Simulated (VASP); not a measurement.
Zr2ZnN2:

```
Zr Zn N
1.0
     6.21998    0.00000    0.00000
     0.00000    6.21998    0.00000
     0.00000    0.00000    3.49668
Zr Zn N
4 2 4
Direct
  0.17922 0.32078 0.50000
  0.82078 0.67922 0.50000
  0.32078 0.82078 0.50000
  0.67922 0.17922 0.50000
  0.00000 0.00000 0.00000
  0.50000 0.50000 0.00000
  0.11976 0.61976 0.00000
  0.88024 0.38024 0.00000
  0.38024 0.11976 0.00000
  0.61976 0.88024 0.00000
```

The cell was built by a generator and needn't be a form met in nature.

| Item | Value |
| --- | --- |
| Program | VASP 6.6.1 |
| Task | relaxation of cell and atoms |
| Functional | PBE |
| Potentials or basis | VASP PAW PBE potentials, release 64 (Zr_sv, Zn, N) |
| Cutoff | 520 eV |
| k mesh | 3 × 3 × 4 |
| Occupations | gaussian, width 0.15 eV |
| Spin | no spin polarisation |

At the start: pressure -8.8 GPa; volume 13.53 Å³/atom.

Where does the relaxation end?

Over 11 steps the energy falls by 474.5 meV/atom and the volume is 12.51 Å³/atom (-7.5 %); space group P4/mbm (No. 127, to 0.05 Å).

Step by step:
| step | energy change (eV) | largest force (eV/Å) | pressure (GPa) | volume (Å³) |
| --- | --- | --- | --- | --- |
| 1 | 0.0000 | 3.0505 | -8.77 | 135.28 |
| 2 | -3.3886 | 2.0754 | 9.80 | 120.55 |
| 3 | -3.4250 | 2.2456 | 12.78 | 119.09 |
| 4 | -4.2098 | 0.9107 | -4.14 | 129.22 |
| 5 | -4.3549 | 1.3035 | -0.39 | 126.45 |
| 6 | -4.7088 | 0.4899 | -2.59 | 127.09 |
| 7 | -4.7206 | 0.0423 | -2.93 | 127.31 |
| 8 | -4.7258 | 0.0935 | -2.95 | 127.25 |
| 9 | -4.7151 | 0.2589 | 3.70 | 123.03 |
| 10 | -4.7453 | 0.0517 | -0.49 | 125.34 |
| 11 | -4.7451 | 0.0766 | 0.42 | 125.12 |

Final structure:
```
Zr Zn N
1.0
     6.45789    0.00000    0.00000
     0.00000    6.45789    0.00000
     0.00000    0.00000    3.00024
Zr Zn N
4 2 4
Direct
  0.15467 0.34533 0.50000
  0.84533 0.65467 0.50000
  0.34533 0.84533 0.50000
  0.65467 0.15467 0.50000
  0.00000 0.00000 0.00000
  0.50000 0.50000 0.00000
  0.14399 0.64399 0.00000
  0.85601 0.35601 0.00000
  0.35601 0.14399 0.00000
  0.64399 0.85601 0.00000
```

Caveat: the k mesh is coarse (spacing up to 0.45 Å⁻¹), so the values aren't converged.

Time and hardware: the PBE cell relaxation behind this (10 atoms in its input) needed 11 min of wall time on one MPI rank of Intel Xeon Platinum 8488C (Sapphire Rapids). The command was `mpirun -np 1 vasp_std > vasp.out`. The host was shared, so the time is rough.
